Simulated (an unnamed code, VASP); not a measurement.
# GaP in two plane-wave programs, part 2 of 2

Aim: how closely do two programs agree when they are given the same cell, functional and k mesh? The cell is generated by rule, not measured, and may not be a known phase. Of the first pair: The structure shown is the start of the unnamed-code relaxation below; VASP solves that cell, so the two are compared at the walk's first step.

VASP 6.6.1 and the unnamed code.

So far: Starting point; the unnamed code: relaxation, r2SCAN; VASP: single point, r2SCAN, start cell, pair 1.

## (3) VASP: single point, r2SCAN, start cell, pair 1 (continued)

Level of this step: r2SCAN; plane waves and PAW (Ga_d, P); invented cell (VASP).

Numbers of over 12 decimals in the logs are rounded to 6 here.

OUTCAR, selected parts (step 3):

```text
ion  position               nearest neighbor table
   1  0.000  0.000  0.000-   4 2.28   6 2.50   6 2.50   6 2.50
   2  0.333  0.667  0.333-   5 2.28   4 2.50   4 2.50   4 2.50
   3  0.667  0.333  0.667-   6 2.28   5 2.50   5 2.50   5 2.50
   4  0.000  0.000  0.250-   1 2.28   2 2.50   2 2.50   2 2.50
   5  0.333  0.667  0.583-   2 2.28   3 2.50   3 2.50   3 2.50
   6  0.667  0.333  0.917-   3 2.28   1 2.50   1 2.50   1 2.50

  LATTYP: Found a hexagonal cell.
 ALAT       =     4.1330000000
 C/A-ratio  =     2.2108640213

 Subroutine GETGRP returns: Found  6 space group operations
 (whereof  6 operations were pure point group operations)

The static configuration has the point symmetry C_3v.

 Found     24 irreducible k-points:

   k-points           NKPTS =     24   k-points in BZ     NKDIM =     24   number of bands    NBANDS=     33

   dimension x,y,z NGX =    28 NGY =   28 NGZ =   64
   dimension x,y,z NGXF=    56 NGYF=   56 NGZF=  128

   ENCUT  =  440.0 eV  32.34 Ry    5.69 a.u.   7.07  7.07 15.63*2*pi/ulx,y,z

   NELECT =      54.0000    total number of electrons

 k-points in reciprocal lattice and weights: Automatic mesh
   0.00000000  0.00000000  0.00000000       0.007
   0.16666667 -0.00000000  0.00000000       0.042
   0.33333333  0.00000000  0.00000000       0.042
   0.50000000  0.00000000  0.00000000       0.021
   0.16666667  0.16666667  0.00000000       0.042
   0.33333333  0.16666667  0.00000000       0.083
   0.33333333  0.33333333  0.00000000       0.014
   0.00000000  0.00000000  0.25000000       0.014
   0.16666667 -0.00000000  0.25000000       0.042
[...]
0.33333333  0.16666667  0.50000000       0.083
   0.33333333  0.33333333  0.50000000       0.014

 average (electrostatic) potential at core
       1 -71.1756       2 -71.1759       3 -71.1756       4 -87.4305       5 -87.4306
       6 -87.4305

 E-fermi :   3.9016

 k-point     1 :       0.0000    0.0000    0.0000
  band No.  band energies     occupation
    ...
     23       2.2495      2.00000
     24       2.2495      2.00000
     25       3.3801      2.00000
     26       3.3801      2.00000
     27       3.4353      2.00000
     28       4.6444      0.00000
     29       4.6702      0.00000
     30       4.6704      0.00000
     31       7.1910      0.00000
     32       7.1910      0.00000
    ...

 k-point     2 :       0.1667   -0.0000    0.0000
  band No.  band energies     occupation
    ...
     23       1.5459      2.00000
     24       1.5809      2.00000
     25       2.3584      2.00000
     26       2.9352      2.00000
     27       2.9852      2.00000
     28       5.7639      0.00000
     29       5.8740      0.00000
     30       5.9698      0.00000
     31       7.7887      0.00000
     32       7.8929      0.00000
    ...

 k-point     3 :       0.3333    0.0000    0.0000
  band No.  band energies     occupation
    ...
     23       0.9351      2.00000
     24       1.1986      2.00000
     25       2.0082      2.00000
     26       2.0722      2.00000
     27       2.2816      2.00000
     28       5.4302      0.00000
     29       6.3000      0.00000
     30       6.3682      0.00000
     31       6.8956      0.00000
     32       8.9390      0.00000
    ...

  Total       -9.6089811     -9.6089811      3.3621940      0.0000000      0.0000000      0.0000000
  in kB     -113.8935266   -113.8935270     39.8514814      0.0000000      0.0000000      0.0000000
  external PRESSURE =     -62.6451907 kB  Pullay stress =       0.0000000 kB

  energy-cutoff  :      440.00
  volume of cell :      135.17
      direct lattice vectors                 reciprocal lattice vectors
     4.133000000  0.000000000  0.000000000     0.241954996  0.139692782  0.000000000
    -2.066500000  3.579283000  0.000000000     0.000000000  0.279385564  0.000000000
     0.000000000  0.000000000  9.137501000     0.000000000  0.000000000  0.109439113

 POSITION                                       TOTAL-FORCE (eV/Angst)
 -----------------------------------------------------------------------------------
      0.00000      0.00000      0.00000         0.000000     -0.000000     -0.771628
     -0.00000      2.38619      3.04583        -0.000000     -0.000000     -0.771628
      2.06650      1.19309      6.09167         0.000000      0.000000     -0.771628
      0.00000      0.00000      2.28437        -0.000000     -0.000000      0.771628
     -0.00000      2.38619      5.33021        -0.000000     -0.000000      0.771628
      2.06650      1.19309      8.37604         0.000000      0.000000      0.771628
 -----------------------------------------------------------------------------------
    total drift:                                0.000009     -0.000001      0.012174

  FREE ENERGIE OF THE ION-ELECTRON SYSTEM (eV)
  ---------------------------------------------------
  free  energy   TOTEN  =       -63.5982304782 eV

  energy  without entropy=      -63.5982304782  energy(sigma->0) =      -63.59823048

 total charge
# of ion       s       p       d       tot
------------------------------------------
    1        0.832   0.743  10.000  11.575
    2        0.832   0.743  10.000  11.575
    3        0.832   0.743  10.000  11.575
    4        1.018   1.479   0.000   2.497
    5        1.018   1.479   0.000   2.497
    6        1.018   1.479   0.000   2.497
--------------------------------------------------
tot          5.549   6.667  29.999  42.216

[... 3 further parts left out ...]
```

The run ends at a pressure of -6.26 GPa, with forces up to 0.77 eV/Å.

## (4) Differences

Known differences besides the potentials themselves: VASP keeps PBE cores, the unnamed code makes them for the functional; fixed occupations in the unnamed code, narrow Gaussian smearing in VASP; the cutoff is 500 eV in the unnamed code and 440 eV in VASP. Total energies have different zeros and are not compared.

Forces (eV/Å; atoms numbered as in POSCAR):

```
atom       unnamed x, y, z          VASP x, y, z
 Ga1  0.000, 0.000, -0.777  0.000, 0.000, -0.772
 Ga2  0.000, 0.000, -0.777  0.000, 0.000, -0.772
 Ga3  0.000, 0.000, -0.777  0.000, 0.000, -0.772
  P4   0.000, 0.000, 0.777   0.000, 0.000, 0.772
  P5   0.000, 0.000, 0.777   0.000, 0.000, 0.772
  P6   0.000, 0.000, 0.777   0.000, 0.000, 0.772
```

The forces differ by 3.3 meV/Å r.m.s., which is 0.7 % of the r.m.s. force of 0.446 eV/Å (both taken over all components).

## (5) the unnamed code: relaxation, r2SCAN

This run makes the geometry at which the two programs are then compared. The cell compared in this pair holds 135.99 Å³, against 135.17 Å³ for the pair before.

The structure compared here is the end of the unnamed-code relaxation.

This is the run of step 2 again, met here at its other cell.

## (6) VASP: single point, r2SCAN, cell relaxed in part, pair 2

The same cell, functional and mesh now go to VASP, with its own data sets.

Contents of INCAR:

```
SYSTEM = GaP
PREC = Accurate
ENCUT = 550
EDIFF = 1E-06
NELM = 120
ISMEAR = 0
SIGMA = 0.01
LREAL = .FALSE.
ALGO = Normal
METAGGA = R2SCAN
LASPH = .TRUE.
NBANDS = 33
LORBIT = 11
LWAVE = .FALSE.
LCHARG = .FALSE.
ISIF = 2
GGA_COMPAT = .FALSE.
EFERMI = MIDGAP
LMIXTAU = .TRUE.
KPAR = 2
```

Contents of POSCAR:

```
GaP
1.0
    4.1330000000      0.0000000000      0.0000000000
   -2.0665000000      3.5792829938      0.0000000000
    0.0000000000      0.0000000000      9.1930110302
Ga P
3 3
Direct
    0.0000000000      0.0000000000      0.9965179041
    0.3333333333      0.6666666667      0.3298512374
    0.6666666667      0.3333333333      0.6631845708
    0.0000000000      0.0000000000      0.2534820959
    0.3333333333      0.6666666667      0.5868154292
    0.6666666667      0.3333333333      0.9201487626
```

Contents of KPOINTS:

```
Automatic mesh
0
Gamma
6 6 4
0 0 0
```

Potentials, in the order of the species: Ga_d and P (PBE family, release 64).

The run is started by

```sh
> mpirun -np 2 vasp_std
```

What it wrote:

```text
[banner, memory and clock lines left out]
running    2 mpi-ranks, on    1 nodes
[...]
[... a notice as in an earlier step ...]

 LDA part: xc-table for (None), standard interpolation
 POSCAR, INCAR and KPOINTS ok, starting setup
[...]
entering main loop
       N       E                     dE             d eps       ncg     rms          rms(c)
DAV:   1     0.381321079595E+03    0.38132E+03   -0.27036E+04  1672   0.246E+03
DAV:   2    -0.107754350421E+02   -0.39210E+03   -0.38260E+03  1688   0.555E+02
DAV:   3    -0.679062035653E+02   -0.57131E+02   -0.56168E+02  1900   0.161E+02
DAV:   4    -0.705891971917E+02   -0.26830E+01   -0.26738E+01  2003   0.356E+01
[...]
DAV:  16    -0.636824676679E+02   -0.49099E-03   -0.92610E-04  1967   0.206E-01    0.199E-02
DAV:  17    -0.636824688796E+02   -0.12117E-05   -0.28189E-05  1962   0.317E-02    0.148E-02
DAV:  18    -0.636824698790E+02   -0.99935E-06   -0.86218E-07  1417   0.609E-03
   1 F= -.63682470E+02 E0= -.63682470E+02  d E =0.000000E+00
```

OUTCAR, selected parts (step 6):

```text
  Total       -9.5060753     -9.5060753     -0.1902063      0.0000000      0.0000000      0.0000000
  in kB     -111.9934466   -111.9934466     -2.2408676      0.0000000      0.0000000      0.0000000
  external PRESSURE =     -75.4092536 kB  Pullay stress =       0.0000000 kB

 POSITION                                       TOTAL-FORCE (eV/Angst)
 -----------------------------------------------------------------------------------
      0.00000      0.00000      9.16100        -0.000000      0.000000      0.000171
     -0.00000      2.38619      3.03233        -0.000000      0.000000      0.000171
      2.06650      1.19309      6.09666        -0.000000      0.000000      0.000171
      0.00000      0.00000      2.33026         0.000000     -0.000000     -0.000171
     -0.00000      2.38619      5.39460         0.000000     -0.000000     -0.000171
      2.06650      1.19309      8.45894         0.000000     -0.000000     -0.000171
 -----------------------------------------------------------------------------------
    total drift:                                0.000001     -0.000000     -0.014136

  FREE ENERGIE OF THE ION-ELECTRON SYSTEM (eV)
  ---------------------------------------------------
  free  energy   TOTEN  =       -63.6824698790 eV

  energy  without entropy=      -63.6824698790  energy(sigma->0) =      -63.68246988

[... 1 part as in an earlier step ...]

[... 2 further parts left out ...]
[key lines of the parts left out:]
E-fermi :   3.8883
```

The run ends at a pressure of -7.54 GPa, with forces up to 1.7e-4 eV/Å.

## (7) Side by side

What differs besides the data sets and the points named for the pairs above, as far as they apply: the cutoff is 500 eV in the unnamed code and 550 eV in VASP; the unnamed code's pressure holds a Pulay correction, VASP's none. Total energies have different zeros and are not compared.

Compared:

```
              quantity  unnamed  VASP  difference
        pressure (GPa)   -7.30  -7.54       +0.24
gap on the k mesh (eV)   0.604  0.598      +0.006
```

A gap on the mesh is an upper bound, since the band edges may lie between its points.

## (8) Summary of results

* r.m.s. force difference (single point, r2SCAN, start cell, pair 1): 0.75 % of the r.m.s. force
* difference in gap on the k mesh (single point, r2SCAN, cell relaxed in part, pair 2): 0.0063 eV

The r.m.s. force difference is 0.75 % of the r.m.s. force (single point, r2SCAN, start cell, pair 1), within the 3 % picked in this series as the mark of a large difference. Such differences can come from data sets, numerical settings and the points named under the comparisons, not from the functional's error against experiment.

[Lines on the potential files, build, host, timing and source positions are cut from VASP's logs without a mark.]

[Logs are printed without paths, hosts, clocks, repeated set-up lines and the standing remarks that a program may print on its own settings, such as how far it seeks lower states.]

[Hosts, paths, dates, database ids (printed as entryN), source tags and the programs' standing remarks are cut or masked in the printed files.]

[VASP runs that did not converge can be left out without a line of their own.]
